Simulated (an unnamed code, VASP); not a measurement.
# Cross-check of LaBi between VASP and the unnamed code, part 2 of 2

One calculation is typed for both programs; each brings its own data sets. How far apart do they land? The cell is generated by rule, not measured, and may not be a known phase. The cell is taken from a series of runs on this material, whose earlier steps may have relaxed, scaled, displaced or heated it; both programs get it as it stands.

VASP 6.6.1 and the unnamed code.

So far: The starting structure; VASP: zone-centre phonons, PBEsol.

**2. VASP: zone-centre phonons, PBEsol (continued)**

Level of this step: PBEsol; plane waves and PAW (La, Bi_d); invented cell (VASP).

Numbers of over 12 decimals in the logs are rounded to 6 here.

OUTCAR, selected parts (step 2):

```text
ion  position               nearest neighbor table
   1  0.948  0.052  0.750-   3 3.29   4 3.29   3 3.29   4 3.29   3 3.45   4 3.45
   2  0.052  0.948  0.250-   3 3.29   4 3.29   3 3.29   4 3.29   3 3.45   4 3.45
   3  0.500  0.500  0.000-   2 3.29   1 3.29   2 3.29   1 3.29   1 3.45   2 3.45
   4  0.500  0.500  0.500-   2 3.29   1 3.29   2 3.29   1 3.29   1 3.45   2 3.45

  LATTYP: Found a base centered orthorhombic cell.
 ALAT       =     5.0295999458
 B/A-ratio  =     1.2132180364
 C/A-ratio  =     1.6711692864

 Subroutine GETGRP returns: Found  8 space group operations
 (whereof  4 operations were pure point group operations)

The static configuration has the point symmetry C_2h.
 The point group associated with its full space group is D_2h.

 Found    124 irreducible k-points:

   k-points           NKPTS =    124   k-points in BZ     NKDIM =    124   number of bands    NBANDS=     32

   dimension x,y,z NGX =    30 NGY =   30 NGZ =   64
   dimension x,y,z NGXF=    60 NGYF=   60 NGZF=  128

   ENCUT  =  500.0 eV  36.75 Ry    6.06 a.u.   7.21  7.21 15.32*2*pi/ulx,y,z

   NELECT =      52.0000    total number of electrons

 k-points in reciprocal lattice and weights: Automatic mesh
   0.00000000  0.00000000  0.00000000       0.002
   0.10000000  0.00000000  0.00000000       0.007
   0.20000000  0.00000000  0.00000000       0.007
   0.30000000 -0.00000000  0.00000000       0.007
   0.40000000  0.00000000  0.00000000       0.007
   0.50000000 -0.00000000  0.00000000       0.003
   0.10000000  0.10000000  0.00000000       0.003
   0.20000000  0.10000000  0.00000000       0.007
   0.30000000  0.10000000  0.00000000       0.007
[...]
0.50000000  0.50000000  0.50000000       0.002

 average (electrostatic) potential at core
       1 -96.0116       2 -96.0116       3-101.6806       4-101.6806

  Total       -0.0892178     -0.0382214     -0.0454856      0.0000000     -0.0000000      0.0000000
  in kB       -1.1082364     -0.4747747     -0.5650089      0.0000000     -0.0000000      0.0000000
  external PRESSURE =      -0.7160067 kB  Pullay stress =       0.0000000 kB

  energy-cutoff  :      500.00
  volume of cell :      128.98
      direct lattice vectors                 reciprocal lattice vectors
     2.514799973 -3.051000685  0.000000000     0.198822970 -0.163880658  0.000000000
     2.514799973  3.051000685  0.000000000     0.198822970  0.163880658  0.000000000
     0.000000000  0.000000000  8.405312952     0.000000000  0.000000000  0.118972370

 POSITION                                       TOTAL-FORCE (eV/Angst)
 -----------------------------------------------------------------------------------
      2.51480     -2.73619      6.30398        -0.000000     -0.002140     -0.000000
      2.51480      2.73619      2.10133        -0.000000      0.002140     -0.000000
      2.51480      0.00000      0.00000        -0.000000      0.000000      0.000000
      2.51480      0.00000      4.20266         0.000000     -0.000000      0.000000
 -----------------------------------------------------------------------------------
    total drift:                                0.000000      0.000000     -0.000000

 Eigenvectors and eigenvalues of the dynamical matrix
 ----------------------------------------------------

   1 f  =    3.528251 THz    22.168653 2PiTHz  117.689773 cm-1    14.591666 meV
             X         Y         Z           dx          dy          dz
      2.514800 -2.736185  6.303985     0.550988    0.000000    0.000000
      2.514800  2.736185  2.101328     0.550988    0.000000    0.000000
      2.514800  0.000000  0.000000    -0.443184   -0.000000   -0.000000
      2.514800  0.000000  4.202656    -0.443184    0.000000   -0.000000

   2 f  =    3.486685 THz    21.907485 2PiTHz  116.303279 cm-1    14.419762 meV
             X         Y         Z           dx          dy          dz
      2.514800 -2.736185  6.303985     0.000000    0.000000    0.707107
      2.514800  2.736185  2.101328     0.000000   -0.000000   -0.707107
      2.514800  0.000000  0.000000    -0.000000    0.000000    0.000000
      2.514800  0.000000  4.202656    -0.000000    0.000000    0.000000

   3 f  =    3.425650 THz    21.523994 2PiTHz  114.267384 cm-1    14.167344 meV
             X         Y         Z           dx          dy          dz
      2.514800 -2.736185  6.303985    -0.000000   -0.000000    0.529384
      2.514800  2.736185  2.101328    -0.000000   -0.000000    0.529384
      2.514800  0.000000  0.000000     0.000000   -0.189998   -0.428548
      2.514800  0.000000  4.202656     0.000000    0.189998   -0.428548

   4 f  =    2.985971 THz    18.761409 2PiTHz   99.601269 cm-1    12.348978 meV
             X         Y         Z           dx          dy          dz
      2.514800 -2.736185  6.303985    -0.000000    0.199458    0.000000
      2.514800  2.736185  2.101328    -0.000000    0.199458    0.000000
      2.514800  0.000000  0.000000     0.000000   -0.150834   -0.661412
      2.514800  0.000000  4.202656    -0.000000   -0.150834    0.661412

   5 f  =    2.334217 THz    14.666316 2PiTHz   77.861085 cm-1     9.653540 meV
             X         Y         Z           dx          dy          dz
      2.514800 -2.736185  6.303985     0.707107    0.000000   -0.000000
      2.514800  2.736185  2.101328    -0.707107   -0.000000    0.000000
      2.514800  0.000000  0.000000     0.000000   -0.000000   -0.000000
      2.514800  0.000000  4.202656     0.000000   -0.000000    0.000000

   6 f  =    2.213805 THz    13.909749 2PiTHz   73.844595 cm-1     9.155559 meV
             X         Y         Z           dx          dy          dz
      2.514800 -2.736185  6.303985    -0.000000    0.000000   -0.000000
      2.514800  2.736185  2.101328    -0.000000    0.000000    0.000000
      2.514800  0.000000  0.000000     0.707107   -0.000000    0.000000
      2.514800  0.000000  4.202656    -0.707107   -0.000000   -0.000000

   7 f  =    1.921342 THz    12.072148 2PiTHz   64.089071 cm-1     7.946028 meV
             X         Y         Z           dx          dy          dz
      2.514800 -2.736185  6.303985     0.000000   -0.527010    0.000000
      2.514800  2.736185  2.101328     0.000000   -0.527010    0.000000
      2.514800  0.000000  0.000000     0.000000    0.399657   -0.250068
      2.514800  0.000000  4.202656    -0.000000    0.399657    0.250068

   8 f  =    1.415377 THz     8.893075 2PiTHz   47.211892 cm-1     5.853526 meV
             X         Y         Z           dx          dy          dz
      2.514800 -2.736185  6.303985    -0.000000    0.707107   -0.000000
      2.514800  2.736185  2.101328     0.000000   -0.707107    0.000000
      2.514800  0.000000  0.000000    -0.000000   -0.000000    0.000000
      2.514800  0.000000  4.202656    -0.000000   -0.000000    0.000000

   9 f  =    0.552040 THz     3.468568 2PiTHz   18.414065 cm-1     2.283052 meV
             X         Y         Z           dx          dy          dz
      2.514800 -2.736185  6.303985    -0.000000    0.000000   -0.151679
      2.514800  2.736185  2.101328    -0.000000    0.000000   -0.151679
      2.514800  0.000000  0.000000    -0.000000   -0.681075    0.114587
      2.514800  0.000000  4.202656    -0.000000    0.681075    0.114587

  10 f/i=    0.012665 THz     0.079578 2PiTHz    0.422468 cm-1     0.052379 meV
             X         Y         Z           dx          dy          dz
      2.514800 -2.736185  6.303985    -0.000000    0.000000   -0.443561
      2.514800  2.736185  2.101328    -0.000000    0.000000   -0.443561
      2.514800  0.000000  0.000000    -0.000000    0.006140   -0.550651
      2.514800  0.000000  4.202656    -0.000000   -0.006140   -0.550651

  11 f/i=    0.023271 THz     0.146214 2PiTHz    0.776229 cm-1     0.096240 meV
             X         Y         Z           dx          dy          dz
      2.514800 -2.736185  6.303985     0.443184    0.000000   -0.000000
      2.514800  2.736185  2.101328     0.443184   -0.000000   -0.000000
      2.514800  0.000000  0.000000     0.550988    0.000000   -0.000000
      2.514800  0.000000  4.202656     0.550988   -0.000000   -0.000000

  12 f/i=    0.074049 THz     0.465263 2PiTHz    2.470005 cm-1     0.306241 meV
             X         Y         Z           dx          dy          dz
      2.514800 -2.736185  6.303985    -0.000000    0.427173    0.000000
      2.514800  2.736185  2.101328    -0.000000    0.427173    0.000000
      2.514800  0.000000  0.000000    -0.000000    0.563492    0.000316
      2.514800  0.000000  4.202656    -0.000000    0.563492   -0.000316

 ELASTIC MODULI CONTR FROM IONIC RELAXATION (kBar)
 Direction    XX          YY          ZZ          XY          YZ          ZX
 --------------------------------------------------------------------------------
 XX          -0.1752      5.9154     -2.5929      0.0000     -0.0000      0.0000
 YY           5.9154   -199.6979     87.5343     -0.0000      0.0000      0.0000
 ZZ          -2.5929     87.5343    -38.3692      0.0000     -0.0000      0.0000
 XY           0.0000     -0.0000      0.0000    -86.0730      0.0000      0.0000
 YZ          -0.0000      0.0000     -0.0000      0.0000     -1.6220      0.0000
 ZX           0.0000      0.0000      0.0000      0.0000      0.0000      0.0000
 --------------------------------------------------------------------------------
```

**3. The unnamed code: zone-centre phonons, PBEsol**

The unnamed code runs on its default PAW (the set named soft_2) files.

The same cell, functional, mesh and smearing now go to the unnamed code, which takes its cutoff from its data sets.

input.yaml reads:

```yaml
crystal:
  lattice:
    - [2.5147999729, -3.051000685, 0.0]
    - [2.5147999729, 3.051000685, 0.0]
    - [0.0, 0.0, 8.4053129522]
  atoms:
    - { symbol: La, position: [0.9484078132, 0.0515921868, 0.75] }
    - { symbol: La, position: [0.0515921868, 0.9484078132, 0.25] }
    - { symbol: Bi, position: [0.5, 0.5, 0.0] }
    - { symbol: Bi, position: [0.5, 0.5, 0.5] }
kpoints:
  mp_grid: { grid: [10, 10, 6] }
hamiltonian:
  xc: pbesol
scf:
  occupations: { method: methfessel_paxton, width: 0.15 }
output:
  eigenvalues: true
phonons:
  method: dfpt
```

On the command line:

```sh
dft run input.yaml --threads 4 --pin off --max-ram 7168MiB --backend cpu --events-out ev --progress --plain --runs-dir out
```

What it wrote:

```text
zone centre: on kpoints.mp_grid the ground state, and the responses unless they are solved on pairs of k-points, stand on 172 of the mesh's 600 k-points, reduced under 2 symmetry operations, with k and −k counted as one. Each operation leaves every solved displacement unchanged or reverses it
Engine: dft, aarch64-unknown-linux-gnu
Pseudopotentials: kind: paw
Pseudopotential: La, paw, valence charge 11, recommended cutoff 420 eV (normal), La.paw
Pseudopotential: Bi, paw, valence charge 15, recommended cutoff 420 eV (normal), Bi.paw
Functional definition: PBEsol
  exchange = pbesol_x
  correlation = pbesol_c
Crystal: 4 atoms, lattice volume = 128.982 Å³
Basis set: ecut = 420 eV, 2555 PW (Γ), exchange–correlation on 54×54×120 points (8 copies of the dense FFT grid, shifted against one another)
Bands: 32, of which v1, the nominal top of the filled ones, is band 26 counted from 1 (25 counted from 0)
Symmetry: 8 space group operations
k-points: 172 of 600 (irreducible under 2 space group operations, time reversal used)
Non-local potential: La, projectors of the file, l = 0: 3, l = 1: 2, l = 2: 2, l = 3: 3
Non-local potential: Bi, projectors of the file, l = 0: 2, l = 1: 2, l = 2: 2, l = 3: 2
PAW form: soft (Blöchl's): semilocal exchange-correlation on the pseudo side does not see the compensation charge
PAW frozen core: La, regenerated for the run's functional, and the local potential with it (the file was generated under x = pbe(κ = 0.804, μ = 0.219515), c = pbe(β = 0.066725))
PAW frozen core: Bi, regenerated for the run's functional, and the local potential with it (the file was generated under x = pbe(κ = 0.804, μ = 0.219515), c = pbe(β = 0.066725))
PAW one-centre angular grid: La, 590 points (default); XC on 64 Gauss nodes
PAW one-centre angular grid: Bi, 590 points (default); XC on 64 Gauss nodes
Initial density: superposition of atomic densities (neutral atoms: chi_scale 0, normalization atom), corrected by the library's trained network
Initial wavefunctions: pseudopotential atomic-orbital guess
Functional: x = pbesol(κ = 0.804, μ = 0.123457), c = pbesol(β = 0.046)
SCF iter   1: F=—  HF=-36810.161630 eV  |F-HF|=—  |Δ(HF+E_count)|=         —  Δρ=3.66e-3  dr2=1.37e-2  ethr=1.77e-3  ⟨swp⟩=5.6  Hψ=24580  notcnv=0
preconditioner: auto → Kerker (q_TF=auto, 2.345 Å⁻¹)  [metal: Δε(μ)=0.038 eV  Ē_g=15.895 eV  σ=0.150 eV  W_gap=0.21  n_scr=32 (ndim 8)  ℏωp=22.7 eV  f_vac=0.000  D(μ)=1.47/eV (n_scr^D=2)]
SCF iter   2: F=—  HF=-36810.161177 eV  |F-HF|=—  |Δ(HF+E_count)|=   4.53e-4  S|Δr|=    0.00e0  Δρ=2.19e-3  dr2=5.87e-3  ethr=2.64e-5  ⟨swp⟩=2.2  Hψ=11001  notcnv=0  defer=3
SCF iter   3: F=—  HF=-36810.160891 eV  |F-HF|=—  |Δ(HF+E_count)|=   2.86e-4  S|Δr|=    0.00e0  Δρ=3.39e-4  dr2=2.37e-4  ethr=1.13e-5  ⟨swp⟩=2.1  Hψ=6740  notcnv=0  defer=3
SCF iter   4: F=—  HF=-36810.160863 eV  |F-HF|=—  |Δ(HF+E_count)|=   2.87e-5  S|Δr|=    0.00e0  Δρ=1.09e-4  dr2=1.86e-5  ethr=4.56e-7  ⟨swp⟩=2.4  Hψ=8803  notcnv=0  defer=3
SCF iter   5: F=—  HF=-36810.160854 eV  |F-HF|=—  |Δ(HF+E_count)|=   9.01e-6  S|Δr|=    0.00e0  Δρ=2.64e-5  dr2=1.17e-6  ethr=3.57e-8  ⟨swp⟩=2.1  Hψ=9814  notcnv=0  defer=3
SCF iter   6: F=—  HF=-36810.160857 eV  |F-HF|=—  |Δ(HF+E_count)|=   3.09e-6  S|Δr|=    0.00e0  Δρ=6.58e-6  dr2=7.20e-8  ethr=2.25e-9  ⟨swp⟩=2.5  Hψ=9861  notcnv=0  defer=6
SCF iter   7: F=—  HF=-36810.160857 eV  |F-HF|=—  |Δ(HF+E_count)|=   1.36e-8  S|Δr|=    0.00e0  Δρ=1.79e-6  dr2=4.80e-9  ethr=1.38e-10  ⟨swp⟩=2.0  Hψ=9639  notcnv=0  defer=10
SCF iter   8: F=—  HF=-36810.160857 eV  |F-HF|=—  |Δ(HF+E_count)|=  3.71e-10  S|Δr|=    0.00e0  Δρ=3.80e-7  dr2=1.89e-10  ethr=9.24e-12  ⟨swp⟩=2.1  Hψ=9257  notcnv=0  defer=10
SCF iter   9: F=—  HF=-36810.160857 eV  |F-HF|=—  |Δ(HF+E_count)|=    0.00e0  S|Δr|=    0.00e0  Δρ=9.19e-8  dr2=1.57e-11  ethr=1.00e-12  ⟨swp⟩=1.9  Hψ=8066  notcnv=0  defer=11
SCF iter  10: F=-36810.160857 eV  HF=-36810.160857 eV  |F-HF|=0.00e0  |Δ(HF+E_count)|=  7.28e-12  S|Δr|=    0.00e0  Δρ=2.18e-8  dr2=8.14e-13  ethr=1.00e-12  ⟨swp⟩=15.1  Hψ=36146  notcnv=0
SCF 1 converged in 10 iterations: F = -36810.160857 eV  dr2 = 8.14e-13
  greatest PAW one-centre occupation: 0.987 electrons in one spin orbital (limit 2), on the Bi atom at site 2 (counted from 0), in its partial waves of l = 2
DFPT response loops at Γ: preconditioner auto → Kerker (q_TF=auto, 2.345 Å⁻¹) (partly filled bands, converged f_vac=0.000); β = 1.00, the filter's whole step (`scf.mixing.beta` (0.50) is not read by the response loops under this deck's `scf.mixing.preconditioner`; to damp them name `kerker` or `kerker_dos`, under which they read `scf.mixing.beta`, and type it under 1.00, their step now; both keys bind the ground state too); Broyden in place of MSR1
SCF converged after 10 iterations
Stability not checked: this state was not tested for a lower state beside it, because cold or Methfessel-Paxton smearing, or corrected tetrahedra, fill the levels in a way that the test cannot read (fill_not_monotonic; see scf.lower_state_search)
Free energy (F): -36810.160857 eV
Harris-Foulkes:  -36810.160857 eV  (|F-HF|=0.00e0)
Internal energy: -36810.162325 eV  (E = F + TS)
E sigma→0 (E₀):  -36810.161224 eV
Entropy (-TS):   0.001469 eV (0.367 meV/atom)
Fermi energy:    11.903126 eV
Step filling:    the computed levels leave a gap of 0.0000 eV = 0.0 smearing widths at the electron count; against every level under it full and every level over it empty, smearing changes F+E_penalty+E_count by +0.070 meV and its σ→0 estimate by -0.297 meV
--- Per-component energies (eV) ---
  E_band       = -217.173567
  E_kinetic    = 994.134805
  E_local      = -3580.631448  (includes V_loc(G=0)·N_el)
  E_nonlocal   = 1315.332016
  E_hartree    = 1172.020457
  E_xc         = -577.094536
  E_vxc        = -583.089829  (∫ρ·V_xc dr)
  E_paw        = -31678.994312  (= ΣΔE_a)
  E_vpaw       = -706.959106  (= ΣTr[D̂ρ^β])
  E_aug_tail   = -0.000937  (compensation charges beyond the density's cutoff)
  E_ewald      = -4455.446896
  E_core_change = 0.518523  (= ΣΔE_core)
  E_smearing   = 0.001469  (= −TS)
  E_closure    = 0.000000  (closes the sum)
  Σ components = -36810.160857   (vs F -36810.160857, Δ=0.00e0)
--- Band table (eV; the first three rows and the last of 172) ---
  k-point 0: bands = [... 22 lower, 11.2656, 11.2942, 11.5135, 11.7273, 12.3226, 12.3975, 12.8833, 13.3464, ... 2 higher]
  k-point 1: bands = [... 22 lower, 10.7645, 11.2554, 11.5718, 12.0059, 12.3261, 12.4054, 12.7457, 13.3737, ... 2 higher]
  k-point 2: bands = [... 22 lower, 10.8718, 11.1519, 11.7495, 12.2506, 12.3300, 12.4123, 12.5412, 13.2356, ... 2 higher]
  k-point 171: bands = [... 22 lower, 9.3006, 9.3006, 9.6895, 9.6895, 12.9061, 12.9061, 13.5344, 13.5344, ... 2 higher]
--- Phonons (Γ-DFPT): 6 representative perturbations + reference, on 172 of 600 k-points (Σ response iterations 18) ---
  k mesh reduced under 2 symmetry operations, with k and −k counted as one. Each operation leaves every solved displacement unchanged or reverses it
  ASR residual: 6.320e-5 → 0.000e0 eV/Å²; symmetrization residual: 1.052e-5 eV/Å²
  ASR residual per site (eV/Å²): 6.32e-5 6.32e-5 5.01e-5 5.01e-5
  Γ frequencies (cm⁻¹): 0.00 0.00 0.00 18.65 41.71 61.48 72.97 75.35 99.05 113.29 115.08 116.94
  non-analytic LO–TO correction: not included (Born effective charges unavailable; polar crystals: no LO–TO splitting at Γ)
```

The job ended after 2.3 min (4 threads of Arm Neoverse V2, shared host; peak memory 2.9 GiB).

**4. Differences**

Known differences besides the potentials themselves: the cutoff is 420 eV in the unnamed code and 500 eV in VASP; the unnamed code makes its cores anew for this functional, VASP keeps those of its PBE data sets. Total energies have different zeros and are not compared.

The two programs side by side:

| quantity | unnamed code | VASP | difference |
| --- | --- | --- | --- |
| optical mode 1 (cm⁻¹) | 18.6 | 18.4 | +0.2 |
| optical mode 2 (cm⁻¹) | 41.7 | 47.2 | -5.5 |
| optical mode 3 (cm⁻¹) | 61.5 | 64.1 | -4.07 % |
| optical mode 4 (cm⁻¹) | 73.0 | 73.8 | -1.18 % |
| optical mode 5 (cm⁻¹) | 75.3 | 77.9 | -3.23 % |
| optical mode 6 (cm⁻¹) | 99.0 | 99.6 | -0.55 % |
| optical mode 7 (cm⁻¹) | 113.3 | 114.3 | -0.86 % |
| optical mode 8 (cm⁻¹) | 115.1 | 116.3 | -1.05 % |
| optical mode 9 (cm⁻¹) | 116.9 | 117.7 | -0.64 % |

Modes are paired by rising frequency, not by their patterns, so a pair may set unlike modes beside each other; they are those without the splitting of longitudinal modes.

**5. Summary of results**

```
r.m.s. difference of the optical zone-centre modes, each program's sorted by frequency (zone-centre phonons, PBEsol) : 2.3 cm⁻¹
difference in optical mode 3 (zone-centre phonons, PBEsol)                                                           : -4.1 %
```

The r.m.s. difference of the optical zone-centre modes, each program's sorted by frequency is 2.3 cm⁻¹ (zone-centre phonons, PBEsol). Among the rows given in per cent, the largest difference of the zone-centre phonons, PBEsol pair is in optical mode 3, -4.1 %. Such differences can come from data sets, numerical settings and the points named under the comparisons, not from the functional's error against experiment.

[Lines on the potential files, build, host, timing and source positions are cut from VASP's logs without a mark.]

[Logs are printed without paths, hosts, clocks, repeated set-up lines and the standing remarks that a program may print on its own settings, such as how far it seeks lower states.]

[Hosts, paths, dates, database ids (printed as entryN), source tags and the programs' standing remarks are cut or masked in the printed files.]

[VASP runs that did not converge can be left out without a line of their own.]
